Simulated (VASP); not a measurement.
OSZICAR of a VASP run on BaF$_{2}$ (fluorite):

OSZICAR:
```
       N       E                     dE             d eps       ncg     rms          rms(c)
DAV:   1     0.136652584819E+03    0.13665E+03   -0.12492E+04   640   0.132E+03
DAV:   2    -0.220724751229E+02   -0.15873E+03   -0.15548E+03   808   0.284E+02
DAV:   3    -0.273308032594E+02   -0.52583E+01   -0.52543E+01   840   0.616E+01
DAV:   4    -0.273791406786E+02   -0.48337E-01   -0.48334E-01   824   0.524E+00
DAV:   5    -0.273804394098E+02   -0.12987E-02   -0.12987E-02   832   0.593E-01    0.826E+00
DAV:   6    -0.187453853105E+02    0.86351E+01   -0.67547E+00   960   0.263E+01    0.331E+00
DAV:   7    -0.204753309474E+02   -0.17299E+01   -0.11605E+01   648   0.398E+01    0.435E+00
DAV:   8    -0.199572268214E+02    0.51810E+00   -0.17236E-01   880   0.398E+00    0.431E+00
DAV:   9    -0.220568545319E+02   -0.20996E+01   -0.12489E+00   648   0.738E+00    0.274E+00
DAV:  10    -0.183096220032E+02    0.37472E+01   -0.74551E-01   640   0.109E+01    0.276E+00
DAV:  11    -0.166578941853E+02    0.16517E+01   -0.31268E+00   752   0.183E+01    0.491E+00
DAV:  12    -0.174666595151E+02   -0.80877E+00   -0.12806E+00   672   0.978E+00    0.211E+00
DAV:  13    -0.176642201629E+02   -0.19756E+00   -0.15105E-01   768   0.442E+00    0.111E+00
DAV:  14    -0.161933065837E+02    0.14709E+01   -0.60716E-01   648   0.981E+00    0.740E-01
DAV:  15    -0.163284064755E+02   -0.13510E+00   -0.88543E-01   792   0.732E+00    0.341E+00
DAV:  16    -0.160886363446E+02    0.23977E+00   -0.88784E-01   640   0.663E+00    0.417E-01
DAV:  17    -0.163313888377E+02   -0.24275E+00   -0.99108E-02   640   0.376E+00    0.586E-01
DAV:  18    -0.163718296496E+02   -0.40441E-01   -0.48728E-02   696   0.222E+00    0.199E-01
DAV:  19    -0.163725100433E+02   -0.68039E-03   -0.26796E-03   904   0.485E-01    0.118E-01
DAV:  20    -0.163729276083E+02   -0.41757E-03   -0.79697E-03   656   0.764E-01    0.187E-01
DAV:  21    -0.163729442554E+02   -0.16647E-04   -0.23802E-03   640   0.439E-01    0.544E-02
DAV:  22    -0.163729028704E+02    0.41385E-04   -0.12005E-04   728   0.118E-01    0.217E-02
DAV:  23    -0.163729694658E+02   -0.66595E-04   -0.28551E-04   640   0.133E-01    0.402E-02
DAV:  24    -0.163729582648E+02    0.11201E-04   -0.79845E-05   656   0.803E-02    0.275E-02
DAV:  25    -0.163729452864E+02    0.12978E-04   -0.13287E-05   776   0.354E-02    0.145E-02
DAV:  26    -0.163729557601E+02   -0.10474E-04   -0.53911E-06   648   0.234E-02    0.115E-02
DAV:  27    -0.163729618388E+02   -0.60788E-05   -0.21679E-06   664   0.172E-02    0.500E-03
DAV:  28    -0.163729638406E+02   -0.20018E-05   -0.11307E-06   680   0.125E-02    0.118E-03
DAV:  29    -0.163729641699E+02   -0.32930E-06   -0.37495E-07   672   0.807E-03    0.124E-03
DAV:  30    -0.163729641113E+02    0.58625E-07   -0.13113E-07   496   0.482E-03
   1 F= -.16372964E+02 E0= -.16372964E+02  d E =0.000000E+00
       N       E                     dE             ncg
       N       E                     dE             ncg
       N       E                     dE             ncg
```

Question: Which electronic solver shows in the log?

Answer: It is blocked Davidson (ALGO = Normal, or the opening steps of other solvers). The INCAR had ALGO = Normal.

Question: Can the final energy be trusted as converged?

Answer: The calculation finished and met its thresholds. It stopped with EDIFF = 1E-7, NELM = 100 (MS2 meta-GGA, plane waves, VASP's PBE PAW potentials (set 64)).

The compound is BaF2 in the fluorite structure. It was relaxed first.
